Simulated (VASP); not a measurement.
Consider the following.

```xyz
4
Lattice="1.6577 -5.5697 0.0000 1.6577 5.5697 0.0000 0.0000 0.0000 4.5457" Properties=species:S:1:pos:R:3 pbc="T T T"
P      1.6577     4.5111     4.1535
P      1.6577     1.0586     1.8807
P      1.6577    -1.0586     2.6650
P      1.6577    -4.5111     0.3921
```

All values below come from PBE GGA, VASP's PBE PAW potentials (set 64) (plane waves; VASP). Run with 500 eV cut-off, 7×7×5 Γ-centred mesh, Gaussian smearing of 0.050 eV, potentials P.

Energy and stress use the plane-wave basis of the starting cell. Without a dispersion term in the relaxation, distances and binding between the weakly bound layers, chains or molecules are unreliable, and so is what depends on them.

Task: The ions, cell shape and volume at an external pressure of 5.0 GPa are relaxed. Predict the relaxed structure.

Result: 
```xyz
4
Lattice="1.6646 -5.0520 0.0000 1.6646 5.0520 0.0000 0.0000 0.0000 4.0523" Properties=species:S:1:pos:R:3 pbc="T T T"
P      1.6646     3.9665     3.7764
P      1.6646     1.0854     1.7503
P      1.6646    -1.0854     2.3020
P      1.6646    -3.9665     0.2759
```
Space group Cmce (64), at a tolerance of 0.03 Å.

Task: How do energy and volume change from the first to the last step?

Result: The energy (σ→0) changes by +48.0 meV/atom and the volume by -18.8 %, in 20 ionic steps.

```
step  E(σ→0) (eV)  max force (eV/Å)  pressure (GPa)  volume (Å³)
----  -----------  ----------------  --------------  -----------
1        -21.5008             0.009           -0.02        83.94
2        -21.3150             0.889            8.36        76.20
3        -21.4269             0.539            4.96        78.89
4        -21.4230             0.444            4.99        77.09
5        -21.3408             0.598            5.46        71.84
6        -21.3546             0.376            4.98        71.04
7        -21.3405             0.134            4.40        69.61
8        -21.3370             0.159            4.36        69.49
9        -21.3259             0.083            4.88        68.85
10       -21.3118             0.067            5.35        68.33
11       -21.3178             0.021            4.98        68.50
12       -21.3193             0.017            4.87        68.54
13       -21.3187             0.011            4.88        68.52
14       -21.3168             0.023            4.93        68.43
15       -21.3114             0.074            5.05        68.27
16       -21.3149             0.044            4.96        68.37
17       -21.3134             0.028            4.93        68.31
18       -21.3118             0.017            4.89        68.26
19       -21.3122             0.019            4.90        68.27
20       -21.3087             0.016            4.98        68.15
```

The compound is P in the black structure. This run relaxes it under an external pressure of 5 GPa. Symmetry was kept, so distortions that lower it aren't found. The k-mesh is coarse (spacing up to 0.31 per Å, 2π included), so the numbers may not be converged in it.
